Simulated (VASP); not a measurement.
A cell of ZnTe (zinc blende) near equilibrium:

```yaml
crystal:
  lattice:
    - [0.00000, 3.03240, 3.03240]
    - [3.03240, 0.00000, 3.03240]
    - [3.03240, 3.03240, 0.00000]
  atoms:
    - { symbol: Zn, position: [0.00000, 0.00000, 0.00000] }
    - { symbol: Te, position: [0.25000, 0.25000, 0.25000] }
```

Calculation: PBEsol GGA, VASP's PBE PAW potentials (set 64) (plane waves; VASP 6.6.1).

Unless said otherwise, spin-orbit coupling is left out, though it shifts the bands of the heavy elements here.

```csv
run,ΔE (meV/atom),σxx,σyy,σzz,"largest shear component, with its sign (GPa)",largest force (eV/Å),gap (eV)
as it is,0.0,0.15,0.15,0.15,0.00,0.000,1.24
after one change,0.8,0.16,0.17,0.17,0.40,0.133,1.21
```
Stress is in GPa, positive when the cell is compressed; gaps are those on the k-mesh, and 0.00 means metallic.

Problem. Name the change that produced these shifts.
A) atom 1 (Zn) moved by -0.200 Å along z
B) uniaxial strain of +4.0 % along x
C) atom 1 (Zn) moved by 0.025 Å along x
D) shear strain γ_xy = -2.0 %

Solution. C, atom 1 (Zn) moved by 0.025 Å along x

The compound is ZnTe in the zinc blende structure.
